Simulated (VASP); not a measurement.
Write the native input for VASP 6.6.1 that does the following.

- Task: relaxation of cell and atoms
- Functional: PBE
- Potentials or basis: VASP PAW PBE potentials, release 64 (Be, Pt, C)
- Cutoff: 600 eV
- k mesh: 4 × 4 × 4
- Occupations: gaussian, width 0.1 eV
- Spin: no spin polarisation
- Dipole correction: no
- Further INCAR settings: ALGO = Normal; EDIFF = 1e-06; IBRION = 2; EDIFFG = -0.04; NSW = 90; ISIF = 3

The structure of BePtC3 lies in POSCAR:

```
BePtC3
1.0
    4.0270044500      0.0000000000      0.0000000000
    0.0000000000      4.0270044500      0.0000000000
    0.0000000000      0.0000000000      4.0270044500
Be Pt C
1 1 3
Direct
    0.5000000000      0.5000000000      0.5000000000
    0.0000000000      0.0000000000      0.0000000000
    0.5000000000      0.5000000000      0.0000000000
    0.0000000000      0.5000000000      0.5000000000
    0.5000000000      0.0000000000      0.5000000000
```

The cell was built by a generator and needn't be a form met in nature.

The cell isn't the ideal one: species swapped into the Rb3AuO type (Pm-3m, No. 221).

One way to write it, as run:

INCAR

```
ALGO     = Normal         # electronic algorithm
EDIFF    = 1E-6           # SCF threshold, eV
EDIFFG   = -0.04          # ionic threshold
ENCUT    = 600            # plane-wave cutoff, eV
GGA      = PE             # functional
IBRION   = 2              # ionic algorithm
ISIF     = 3              # what is computed and relaxed
ISMEAR   = 0              # smearing method
LASPH    = True           # aspherical terms in the spheres
LCHARG   = False          # write CHGCAR
LREAL    = False          # projectors in reciprocal space
LWAVE    = False          # write WAVECAR
NELM     = 80             # most SCF steps
NSW      = 90             # ionic steps
PREC     = Accurate       # precision mode
SIGMA    = 0.1            # smearing width, eV
```

KPOINTS

```
k-points
0
Gamma
  4 4 4
```

Potentials or basis: VASP PAW PBE potentials, release 64 (Be, Pt, C).

Launch:

```sh
$ cat potpaw_PBE.64/Be/POTCAR potpaw_PBE.64/Pt/POTCAR potpaw_PBE.64/C/POTCAR > POTCAR
$ mpirun -np 1 vasp_std > vasp.out
```

Results of the run:

| Property | Result |
| --- | --- |
| Relaxed volume | 9.37 Å³/atom |
| Relaxed cell | a = 3.605 Å, b = 3.605 Å, c = 3.605 Å, α = 90.00°, β = 90.00°, γ = 90.00° |
| Space group after relaxing (to 0.05 Å) | Pm-3m (No. 221) |
| Energy gained by relaxing | 431.1 meV/atom |
| Ionic steps | 3 |
| Pressure after relaxing | 0.2 GPa |
| Band gap on the k mesh | none (metal or under the smearing width) |

Caveat: the k mesh is coarse (spacing up to 0.39 Å⁻¹), so the values aren't converged; the volume moved by over 15 % at a fixed basis, so the end points are rough.

It took 16 s on 1 thread of Intel(R) Xeon(R) 6975P-C (Granite Rapids) (shared host), peak memory 0.19 GiB.
